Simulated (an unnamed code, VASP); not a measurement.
Mg2Br3 in VASP and in the unnamed code

```
CELL_PARAMETERS angstrom
5.40228 0.00000 0.00000
0.00000 5.40228 0.00000
0.00000 0.00000 5.40228
ATOMIC_POSITIONS crystal
Mg 0.00000 0.00000 0.00000
Mg 0.50000 0.50000 0.50000
Br 0.00000 0.50000 0.50000
Br 0.50000 0.00000 0.50000
Br 0.50000 0.50000 0.00000
```

Alike in both runs: task relaxation of cell and atoms; functional PBE; k mesh 4 × 4 × 4; occupations gaussian, width 0.1 eV; no spin polarisation.

|  | VASP | unnamed code |
| --- | --- | --- |
| version | VASP 6.6.1 | unnamed code |
| potentials or method | VASP PAW PBE potentials, release 64 (Mg, Br) | scalar-relativistic, plane waves, PAW |
| plane-wave cutoff (eV) | 600 | 420 |
| valence electrons in the cell | 25 | 41 |

```tsv
	VASP	unnamed code	unnamed code less VASP
gap on the k mesh at the Fermi level, each at its own relaxed structure (eV)	none	none	-
relaxed volume (Å³/atom)	29.13	29.02	-0.110
relaxed cell length with the largest relative difference (Å)	5.262	5.255	-0.0066
energy change over the relaxation (meV/atom)	-15	-14	+1.1
```

A gap of «none» marks a metal or a gap that the smearing closes. The two sets of potentials don't hold the same shells in valence.

Caveats: an odd number of electrons without spin polarisation forces a metal; a magnetic or distorted state may lie lower.

Run times:

- unnamed code: 12 s of wall time on 1 thread of an Arm Neoverse V1, started by `dft run input.yaml --threads 1 --pin off --max-ram 2048MiB --backend cpu --events-out ev --progress --plain --runs-dir out`.

Each time is that of a single run on a shared host, so it is rough. The unnamed code's time covers its whole relaxation, of 4 steps. The unnamed code was a development build. These times show the scale of the cost.
